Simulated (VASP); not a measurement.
The cell holds one PbSe (rock salt) (100) slab, with vacuum along c, ions free to move until forces fall under 0.03 eV/Å, no reconstruction beyond this cell, dipole correction on.

Consider the following.

```
PbSe
1.0
    4.36826     0.00000     0.00000
    0.00000     4.36826     0.00000
    0.00000     0.00000    27.49658
Pb Se
4 4
Direct
  0.00000   0.50000   0.33468
  0.50000   0.00000   0.43758
  0.00000   0.50000   0.56242
  0.50000   0.00000   0.66532
  0.00000   0.50000   0.43852
  0.50000   0.00000   0.33302
  0.00000   0.50000   0.66698
  0.50000   0.00000   0.56148
```

All values below come from r2SCAN meta-GGA, VASP's PBE PAW potentials (set 64) (plane waves; VASP 6.6.1). Run with 400 eV cut-off, 5×5×1 Γ-centred mesh, Gaussian smearing of 0.050 eV, potentials Pb_d Se.

Slab and bulk use different k-meshes, so the surface energy is good to a few per cent at best.

### Question
Predict its surface energy.

### Answer

| Quantity | Result |
|---|---|
| surface energy | 13 meV/Å² |

The cell is a thin slab with vacuum, built from PbSe (rock salt): (100) face.
